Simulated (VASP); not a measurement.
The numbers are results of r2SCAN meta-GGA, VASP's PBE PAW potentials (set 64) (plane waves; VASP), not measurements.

A VASP calculation is set up with these files.

**INCAR**
```
# general
SYSTEM   =  HgTe
PREC     =  Accurate
ENCUT    =  400
LREAL    =  .FALSE.
LASPH    =  .TRUE.

# electronic loop
EDIFF    =  1E-6
NELM     =  100
ALGO     =  Normal
LMAXMIX  =  6
LMIXTAU  =  .TRUE.

# smearing
ISMEAR   =  1
SIGMA    =  0.1

# functional
METAGGA  =  R2SCAN

# ions
IBRION   =  2
NSW      =  60
ISIF     =  4
EDIFFG   =  -0.01

# output
LWAVE    =  .FALSE.
LCHARG   =  .FALSE.
```

POSCAR:
```
HgTe
1
    4.7519379965     0.0000000000     0.0000000000
   -2.3759689983     4.1152990433    -0.0000000000
    0.0000000000     0.0000000000    15.6350299031
Hg Te
1 1
Direct
  0.6666670000   0.3333330000   0.5000000000
  0.3333330000   0.6666670000   0.5000000000
```

File KPOINTS:
```
Automatic mesh
0
Gamma
8 8 1
0 0 0
```

POTCAR, in this order: Hg Te (PBE.64 set). Program: vasp_std.

The cell holds a wide vacuum, so values per volume refer to the whole cell. Unless said otherwise, spin-orbit coupling is left out, though it shifts the bands of the heavy elements here.

Question: Predict the energy per atom (σ→0), band gap (on the k-mesh).

Answer: 
```json
{
  "energy per atom (σ→0)": "-37.345 eV/atom",
  "band gap (on the k-mesh)": "none (metal, semimetal or under 0.01 eV)"
}
```

**OSZICAR**
```
...
DAV:  10    -0.746900628723E+02   -0.21826E-05   -0.19636E-06   232   0.143E-02    0.388E-04
DAV:  11    -0.746900614260E+02    0.14463E-05   -0.23815E-06   222   0.183E-02    0.318E-04
DAV:  12    -0.746900672486E+02   -0.58226E-05   -0.11158E-06   272   0.122E-02    0.199E-04
DAV:  13    -0.746900683071E+02   -0.10585E-05   -0.33283E-07   250   0.689E-03    0.161E-04
DAV:  14    -0.746900670819E+02    0.12252E-05   -0.10529E-06   272   0.126E-02    0.133E-04
DAV:  15    -0.746900688349E+02   -0.17530E-05   -0.37460E-07   205   0.695E-03    0.647E-05
DAV:  16    -0.746900692490E+02   -0.41403E-06   -0.81475E-07   217   0.101E-02
   2 F= -.74690069E+02 E0= -.74689856E+02  d E =-.161492E-03
```

The cell is a hypothetical flat HgTe sheet with vacuum, built from a generated structure. Symmetry keeps it flat, so this run can't show whether it would buckle. The relaxation also holds the cell's volume, vacuum included, so the in-plane lattice isn't fully relaxed.
